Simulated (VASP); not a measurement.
Input:

```
AlB2
1.0
    1.50797    -2.61188     0.00000
    1.50797     2.61188     0.00000
    0.00000     0.00000     3.34312
Al B
1 2
Cartesian
  0.00000   0.00000   0.00000
  1.50797   0.87063   1.67156
  1.50797  -0.87063   1.67156
```

The numbers are results of vdW-DF2, VASP's PBE PAW potentials (set 64) (plane waves; VASP 6.6.1), not measurements. Run with 520 eV cut-off, Gaussian smearing of 0.050 eV, potentials Al B.

Problem. Give the energies of bands 2 to 7 at the high-symmetry points, in eV from the Fermi level.

Solution. 
```json
[
 {"band": "2", "Γ": "-5.29", "M": "-10.77", "K": "-9.73", "A": "-11.13", "L": "-9.32", "H": "-8.29"},
 {"band": "3", "Γ": "-1.60", "M": "-4.53", "K": "-8.98", "A": "-1.05", "L": "-6.67", "H": "-7.77"},
 {"band": "4", "Γ": "-1.60", "M": "-1.53", "K": "0.14", "A": "-1.05", "L": "-5.02", "H": "-4.99"},
 {"band": "5", "Γ": "-0.99", "M": "0.87", "K": "0.14", "A": "4.70", "L": "-3.91", "H": "-4.99"},
 {"band": "6", "Γ": "3.56", "M": "1.70", "K": "3.93", "A": "4.70", "L": "3.86", "H": "-1.82"},
 {"band": "7", "Γ": "3.56", "M": "2.95", "K": "3.93", "A": "6.48", "L": "4.62", "H": "8.87"}
]
```

It has no gap at this level: it comes out as a metal or semimetal.

The compound is AlB2 in the AlB2 type structure. It was relaxed first. The electron count is odd and the run is not spin-polarised, which forces a metal.
